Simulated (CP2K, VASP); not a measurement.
An input for CP2K (PBE, GPW, DZVP-MOLOPT-PBE-GTH basis, GTH-PBE potentials (POTENTIAL_UZH)):

```
&GLOBAL
  PROJECT bulk
  RUN_TYPE ENERGY_FORCE
  PRINT_LEVEL MEDIUM
&END GLOBAL
&FORCE_EVAL
  METHOD Quickstep
  STRESS_TENSOR ANALYTICAL
  &DFT
    BASIS_SET_FILE_NAME BASIS_MOLOPT_UZH
    POTENTIAL_FILE_NAME POTENTIAL_UZH
    &QS
      METHOD GPW
      EPS_DEFAULT 1E-10
    &END QS
    &MGRID
      CUTOFF 500
      REL_CUTOFF 60
      NGRIDS 5
    &END MGRID
    &SCF
      SCF_GUESS ATOMIC
      EPS_SCF 1E-7
      MAX_SCF 100
      ADDED_MOS 5
      &DIAGONALIZATION
        ALGORITHM STANDARD
      &END DIAGONALIZATION
      &MIXING
        METHOD BROYDEN_MIXING
        ALPHA 0.2
        NBUFFER 10
        BETA 1
      &END MIXING
      &SMEAR ON
        METHOD GAUSSIAN
        SIGMA [eV] 0.05
      &END SMEAR
    &END SCF
    &KPOINTS
      SCHEME MACDONALD 8 8 4 0.0625 0.0625 0.125
    &END KPOINTS
    &XC
      &XC_FUNCTIONAL PBE
      &END XC_FUNCTIONAL
    &END XC
    &PRINT
      &MO
        EIGENVALUES T
        OCCUPATION_NUMBERS T
        NDIGITS 8
        FILENAME mo
        &EACH
          QS_SCF 0
        &END EACH
        ADD_LAST NUMERIC
      &END MO
      &MULLIKEN ON
      &END MULLIKEN
    &END PRINT
  &END DFT
  &SUBSYS
    &CELL
      A 3.43301200 0.00000000 0.00000000
      B -1.71650700 2.97307600 0.00000000
      C 0.00000000 0.00000000 5.47694400
      PERIODIC XYZ
    &END CELL
    &COORD
      SCALED
      Tl       0.32850400     0.66469300     0.25134400
      Tl       0.67149600     0.33530700     0.74865600
    &END COORD
    &KIND Tl
      BASIS_SET DZVP-MOLOPT-PBE-GTH-q13
      POTENTIAL GTH-PBE-q13
    &END KIND
  &END SUBSYS
  &PRINT
    &FORCES ON
    &END FORCES
    &STRESS_TENSOR ON
    &END STRESS_TENSOR
  &END PRINT
&END FORCE_EVAL
```

Q: Translate it to VASP.

A: One set of files that does it:

INCAR:
```
SYSTEM = Tl
PREC = Accurate; ENCUT = 300; LREAL = .FALSE.
LASPH = .TRUE.
EDIFF = 1E-6; NELM = 100; ALGO = Normal
LMAXMIX = 4
ISMEAR = 0; SIGMA = 0.05
GGA = PE
ISIF = 2
LWAVE = .FALSE.; LCHARG = .FALSE.
```

**KPOINTS**
```
Automatic mesh
0
Gamma
8 8 4
0 0 0
```

File POSCAR:
```
Tl
1.0
  1.7165060000  -2.9730760000   0.0000000000
  1.7165060000   2.9730760000   0.0000000000
  0.0000000000   0.0000000000   5.4769440000
Tl
2
Direct
  0.3285040000   0.6646930000   0.2513440000
  0.6714960000   0.3353070000   0.7486560000
```

POTCAR, in this order: Tl_d (PBE.64 set). Program: vasp_std.

Both inputs were run and reached self-consistency, which says nothing on mesh or cut-off. Potentials, basis and cut-offs are each code's own, so they don't translate, and total energies aren't comparable.

The structure is a typed Tl crystal (P6_3/mmc). The cell was not relaxed at this level, atoms are displaced from their ideal sites, and it may have been scaled.
